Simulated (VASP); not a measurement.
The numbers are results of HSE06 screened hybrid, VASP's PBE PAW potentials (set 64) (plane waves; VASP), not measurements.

The input files of a VASP run:

File KPOINTS:
```
Automatic mesh
0
Gamma
3 3 3
0 0 0
```

INCAR:
```
# general
SYSTEM   = MgSe
PREC     = Accurate
ENCUT    = 300   # plane-wave cut-off (eV)
LREAL    = .FALSE.
LASPH    = .TRUE.
ISYM     = 3

# electronic loop
EDIFF    = 1E-6   # SCF stop (eV)
NELM     = 100   # most electronic steps
ALGO     = Normal   # blocked Davidson
LMAXMIX  = 4

# smearing
ISMEAR   = -1   # Fermi-Dirac
SIGMA    = 0.05

# functional
GGA      = PE   # PBE
LHFCALC  = .TRUE.
AEXX     = 0.25
HFSCREEN = 0.2   # 1/Angstrom
PRECFOCK = Fast

# ions
ISIF     = 2

# output
LWAVE    = .FALSE.
LCHARG   = .FALSE.
```

File POSCAR:
```
MgSe
1
    0.0000000000     2.7670760000     2.7670760000
    2.7670760000     0.0000000000     2.7670760000
    2.7670760000     2.7670760000     0.0000000000
Mg Se
1 1
Direct
  0.0000000000   0.0000000000   0.0000000000
  0.5000000000   0.5000000000   0.5000000000
```

POTCAR, in this order: Mg Se (PBE.64 set). Program: vasp_std.

Output

### OUTCAR
```
 ion  position               nearest neighbor table
   1  0.000  0.000  0.000-   2 2.77   2 2.77   2 2.77   2 2.77   2 2.77   2 2.77
   2  0.500  0.500  0.500-   1 2.77   1 2.77   1 2.77   1 2.77   1 2.77   1 2.77
  LATTYP: Found a face centered cubic cell.
 ALAT       =     5.5341520000
 Subroutine PRICEL returns:
 Original cell was already a primitive cell.
 Subroutine GETGRP returns: Found 48 space group operations
The static configuration has the point symmetry O_h .
The dynamic configuration has the point symmetry O_h .
 Subroutine INISYM returns: Found 48 space group operations
 Subroutine IBZKPT returns following result:
 Found      4 irreducible k-points:

 Following reciprocal coordinates:
            Coordinates               Weight
  0.000000  0.000000  0.000000      1.000000
  0.333333  0.000000  0.000000      8.000000
  0.333333  0.333333  0.000000      6.000000
 -0.333333  0.333333  0.000000     12.000000
 Subroutine IBZKPT_HF returns following result:
   k-points           NKPTS =      4   k-points in BZ     NKDIM =     27   number of bands    NBANDS=      8
   number of dos      NEDOS =    301   number of ions     NIONS =      2
   total plane-waves  NPLWV =  13824
   dimension x,y,z NGX =    24 NGY =   24 NGZ =   24
...
```

### OSZICAR
```
       N       E                     dE             d eps       ncg     rms          rms(c)
DAV:   1    -0.647576941505E+03   -0.64758E+03   -0.24971E+03    64   0.482E+02
DAV:   2    -0.674301437980E+03   -0.26724E+02   -0.25055E+02    88   0.916E+01
DAV:   3    -0.675075417757E+03   -0.77398E+00   -0.77398E+00    72   0.220E+01
DAV:   4    -0.675078073995E+03   -0.26562E-02   -0.26557E-02   104   0.151E+00
DAV:   5    -0.903527159165E+01    0.66604E+03   -0.28500E+00    64   0.127E+01    0.397E+00
DAV:   6    -0.857812270614E+01    0.45715E+00   -0.11947E+00    64   0.552E+00    0.298E+00
DAV:   7    -0.853355660517E+01    0.44566E-01   -0.31086E-01    72   0.287E+00    0.231E+00
DAV:   8    -0.852724082803E+01    0.63158E-02   -0.33462E-02    88   0.983E-01    0.141E+00
DAV:   9    -0.852366113894E+01    0.35797E-02   -0.29831E-03    88   0.362E-01    0.796E-01
DAV:  10    -0.852211664904E+01    0.15445E-02   -0.66259E-04    80   0.202E-01    0.417E-01
DAV:  11    -0.852155024196E+01    0.56641E-03   -0.28515E-04    96   0.134E-01    0.208E-01
DAV:  12    -0.852135084345E+01    0.19940E-03   -0.10733E-04    88   0.832E-02    0.105E-01
DAV:  13    -0.852127993263E+01    0.70911E-04   -0.41180E-05    88   0.518E-02    0.548E-02
DAV:  14    -0.852125484218E+01    0.25090E-04   -0.16619E-05    96   0.328E-02    0.312E-02
DAV:  15    -0.852124629866E+01    0.85435E-05   -0.65257E-06    88   0.204E-02    0.197E-02
DAV:  16    -0.852124327093E+01    0.30277E-05   -0.26146E-06    88   0.131E-02    0.135E-02
DAV:  17    -0.852124227753E+01    0.99341E-06   -0.10310E-06    72   0.828E-03
   1 F= -.85212423E+01 E0= -.85212423E+01  d E =-.108698E-09
```

File OUTCAR:
```
------------------------ aborting loop because EDIFF is reached ----------------------------------------
  FORCE on cell =-STRESS in cart. coord.  units (eV):
  Direction    XX          YY          ZZ          XY          YZ          ZX
  --------------------------------------------------------------------------------------
  Total       -0.3386569     -0.3386569     -0.3386569     -0.0000000      0.0000000     -0.0000000
  in kB      -12.8049307    -12.8049307    -12.8049307     -0.0000000      0.0000000     -0.0000000
  external PRESSURE =     -12.8049307 kB  Pullay stress =       0.0000000 kB
  volume of cell :       42.37
      direct lattice vectors                 reciprocal lattice vectors
     0.000000000  2.767076000  2.767076000    -0.180696157  0.180696157  0.180696157
     2.767076000  0.000000000  2.767076000     0.180696157 -0.180696157  0.180696157
     2.767076000  2.767076000  0.000000000     0.180696157  0.180696157 -0.180696157
 POSITION                                       TOTAL-FORCE (eV/Angst)
 -----------------------------------------------------------------------------------
      0.00000      0.00000      0.00000         0.000000      0.000000      0.000000
      2.76708      2.76708      2.76708        -0.000000     -0.000000     -0.000000
 -----------------------------------------------------------------------------------
    total drift:                                0.000745      0.000414      0.000755
  FREE ENERGIE OF THE ION-ELECTRON SYSTEM (eV)
  ---------------------------------------------------
  free  energy   TOTEN  =        -8.5212422775 eV

  energy  without entropy=       -8.5212422774  energy(sigma->0) =       -8.52124228

  exchange ACFDT corr.  =         0.00000000  see jH, gK, PRB 81, 115126
```
(Selected blocks of OUTCAR.)

The structure comes from a computed database's MgSe entry; how it stands against other phases isn't given here. The cell was not relaxed at this level. The k-mesh is coarse (spacing up to 0.66 per Å, 2π included), so the numbers may not be converged in it. The run is one of a series of settings (KPOINTS 3×3×3 Γ-centred mesh against the base run), some of them coarse on purpose.
